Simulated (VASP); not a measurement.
# LaSb (P1) in VASP: a series of runs, part 2 of 2

VASP 6.6.1. The steps go on from the part before.

### 3 Single point, r2SCAN

Contents of POSCAR:

```
LaSb
1.0
    0.0000000000      3.6369725289      3.6369725289
    3.6369725289      0.0000000000      3.6369725289
    3.6369725289      3.6369725289      0.0000000000
La Sb
1 1
Direct
   -0.0024327926      0.0163121936      0.0027421158
    0.2527754864      0.2313906672      0.2468716750
```

Contents of INCAR.step1:

```
SYSTEM = LaSb
PREC     = Accurate       ! precision mode
ENCUT    = 520            ! plane-wave cutoff, eV
ISMEAR   = -1             ! smearing method
SIGMA    = 0.069          ! smearing width, eV
LREAL    = .False.        ! projectors in reciprocal space
LASPH    = .True.         ! aspherical terms in the spheres
NELM     = 60             ! most SCF steps
NBANDS   = 15             ! bands
GGA      = PE             ! functional
ALGO     = Normal         ! electronic algorithm
EDIFF    = 1E-4           ! SCF threshold, eV
LWAVE    = .True.         ! write WAVECAR
LCHARG   = .False.        ! write CHGCAR
```

Contents of INCAR.step2:

```
SYSTEM = LaSb
PREC     = Accurate       ! precision mode
ENCUT    = 520            ! plane-wave cutoff, eV
EDIFF    = 1E-6           ! SCF threshold, eV
ISMEAR   = -1             ! smearing method
SIGMA    = 0.069          ! smearing width, eV
LREAL    = .False.        ! projectors in reciprocal space
LASPH    = .True.         ! aspherical terms in the spheres
NELM     = 60             ! most SCF steps
ALGO     = Normal         ! electronic algorithm
ISIF     = 2              ! what is computed and relaxed
LWAVE    = .False.        ! write WAVECAR
LCHARG   = .True.         ! write CHGCAR
METAGGA  = R2SCAN         ! meta-GGA
LMIXTAU  = .True.       
LELF     = .True.         ! ELF
LVHAR    = .True.       
NBANDS   = 15             ! bands
ISTART   = 1
```

Contents of KPOINTS:

```
regular mesh
0
Gamma
  4 4 4
  0 0 0
```

Potentials or basis: VASP PAW PBE potentials, release 64 (La, Sb).

Command:

```console
> cat potpaw_PBE.64/La/POTCAR potpaw_PBE.64/Sb/POTCAR > POTCAR
> cp INCAR.step1 INCAR
> mpirun -np 1 vasp_std > vasp.out
> cp INCAR.step2 INCAR
> mpirun -np 1 vasp_std > vasp.out
```

OUTCAR:

```text
SYSTEM = LaSb
   PREC = Accurate
   ENCUT = 520
   EDIFF = 1E-6
   ISMEAR = -1
   LREAL = .False.
   LASPH = .True.
   NELM = 60
   ISIF = 2
   METAGGA = R2SCAN
   ISTART = 1

 ion  position               nearest neighbor table
   1  0.998  0.016  0.003-   2 3.00   2 3.13   2 3.18   2 3.30
   2  0.253  0.231  0.247-   1 3.00   1 3.13   1 3.18   1 3.30

  LATTYP: Found a face centered cubic cell.
 ALAT       =     7.2739450578

  Lattice vectors:

 A1 = (   0.0000000000,   3.6369725289,   3.6369725289)
 A2 = (   3.6369725289,   0.0000000000,   3.6369725289)
 A3 = (   3.6369725289,   3.6369725289,   0.0000000000)

Analysis of symmetry for initial positions (statically):
=====================================================================
 Subroutine PRICEL returns:
 Original cell was already a primitive cell.

 Routine SETGRP: Setting up the symmetry group for a
 face centered cubic supercell.

 Subroutine GETGRP returns: Found  1 space group operations
 (whereof  1 operations were pure point group operations)
 out of a pool of 48 trial point group operations.

The static configuration has the point symmetry C_1 .

[... 165 lines left out ...]
 Fermi energy:         3.9589726039

 k-point     1 :       0.0000    0.0000    0.0000
  band No.  band energies     occupation
      1     -30.4237      2.00000
      2     -13.6654      2.00000
      3     -13.6470      2.00000
      4     -13.6439      2.00000
      5      -4.8688      2.00000
      6       2.1644      2.00000
      7       2.2144      2.00000
      8       2.3441      2.00000
      9       5.2203      0.00000
     10       5.8594      0.00000
     11       5.8616      0.00000
     12       5.8655      0.00000
     13       5.9336      0.00000
     14       5.9516      0.00000
[... 401 lines left out ...]
      2     -13.7808      2.00000
      3     -13.6919      2.00000
      4     -13.6788      2.00000
      5      -4.3090      2.00000
      6       1.8466      2.00000
      7       2.6061      2.00000
      8       2.8931      2.00000
      9       5.0413      0.00000
     10       5.6887      0.00000
     11       5.7860      0.00000
     12       5.8586      0.00000
     13       5.9033      0.00000
     14       5.9524      0.00000
     15       5.9974      0.00000

 [... further k-points ...]
[... 5 lines left out ...]
  --------------------------------------------------------------------------------------
  -------------------------------------------------------------------------------------
  Total        0.0986282      0.3042383      0.1936690      0.8138854      1.1095873      0.1870768
  in kB        1.6423348      5.0661070      3.2249325     13.5526361     18.4765985      3.1151615
  external PRESSURE =       3.3111248 kB  Pullay stress =       0.0000000 kB

 VOLUME and BASIS-vectors are now :
 -----------------------------------------------------------------------------
  energy-cutoff  :      520.00
  volume of cell :       96.22
      direct lattice vectors                 reciprocal lattice vectors
     0.000000000  3.636972529  3.636972529    -0.137476980  0.137476980  0.137476980
     3.636972529  0.000000000  3.636972529     0.137476980 -0.137476980  0.137476980
     3.636972529  3.636972529  0.000000000     0.137476980  0.137476980 -0.137476980

 POSITION                                       TOTAL-FORCE (eV/Angst)
 -----------------------------------------------------------------------------------
      0.06930      3.63810      3.68745        -0.680106     -0.197510     -0.505241
      1.73943      1.81720      1.76090         0.680106      0.197510      0.505241
 -----------------------------------------------------------------------------------
    total drift:                               -0.001082      0.000496      0.001567

  FREE ENERGIE OF THE ION-ELECTRON SYSTEM (eV)
  ---------------------------------------------------
  free  energy   TOTEN  =       -57.3036613943 eV

  energy  without entropy=      -57.3036545377  energy(sigma->0) =      -57.30365797
```

OSZICAR.step1:

```text
N       E                     dE             d eps       ncg     rms          rms(c)
DAV:   1     0.138669713826E+03    0.13867E+03   -0.52224E+03  1080   0.109E+03
DAV:   2     0.517358305540E+01   -0.13350E+03   -0.12461E+03  1459   0.178E+02
DAV:   3    -0.985818340423E+01   -0.15032E+02   -0.14752E+02  1507   0.986E+01
DAV:   4    -0.107931813877E+02   -0.93500E+00   -0.93256E+00  1997   0.211E+01
DAV:   5    -0.108127717550E+02   -0.19590E-01   -0.19579E-01  1433   0.304E+00    0.369E+00
DAV:   6    -0.104507833830E+02    0.36199E+00   -0.73818E-01  1537   0.354E+00    0.233E+00
DAV:   7    -0.104073109423E+02    0.43472E-01   -0.51119E-01  1792   0.335E+00    0.112E+00
DAV:   8    -0.104198410160E+02   -0.12530E-01   -0.11240E-01  2016   0.250E+00    0.302E-01
DAV:   9    -0.104176363023E+02    0.22047E-02   -0.20355E-02  2035   0.103E+00    0.156E-01
DAV:  10    -0.104181630874E+02   -0.52679E-03   -0.15094E-03  1840   0.344E-01    0.671E-02
DAV:  11    -0.104183324889E+02   -0.16940E-03   -0.29207E-04  1488   0.139E-01    0.305E-02
DAV:  12    -0.104184089388E+02   -0.76450E-04   -0.12622E-04  1398   0.757E-02
   1 F= -.10418409E+02 E0= -.10418393E+02  d E =-.324185E-04
```

Run time: 2.3 min. Hardware: 1 thread of Intel Xeon 6975P-C (Granite Rapids), shared host; peak memory 0.31 GiB.

What came out:

* Free energy: -57.3037 eV
* Pressure: 0.3 GPa
* Largest force: 0.870 eV/Å
* Band gap on the k mesh: 1.50 eV (least direct gap 1.53 eV)

Forces in eV/Å, atoms in the order of the input:
```
La  -0.680 -0.198 -0.505
Sb   0.680  0.198  0.505
```

Levels at points of the mesh, in eV from the valence-band top:
```csv
k point,band 6,band 7,band 8,band 9,band 10,band 11
"(0.00, 0.00, 0.00)",-1.05,-1.00,-0.87,2.01,2.65,2.65
"(0.50, 0.00, 0.00)",-1.26,-0.71,-0.54,2.40,2.50,2.54
"(0.00, 0.50, 0.00)",-1.25,-0.84,-0.73,2.47,2.53,2.57
"(0.00, 0.00, 0.50)",-1.26,-0.75,-0.58,2.43,2.50,2.55
"(0.50, 0.50, 0.50)",-1.23,-0.55,-0.45,2.27,2.51,2.52
"(0.50, 0.50, 0.00)",-1.71,-0.12,-0.02,1.57,2.49,2.61
"(0.00, 0.50, 0.50)",-1.71,-0.12,0.00,1.55,2.50,2.61
"(0.50, 0.00, 0.50)",-1.72,-0.11,-0.05,1.58,2.48,2.61
```

Caveat: the structure was generated, so it needn't be the stable form of LaSb; the PAW data sets were made with another functional, which shifts forces and pressure a little; spin-orbit coupling is left out, which moves the levels of the heavy elements. A k mesh can miss the band edges.
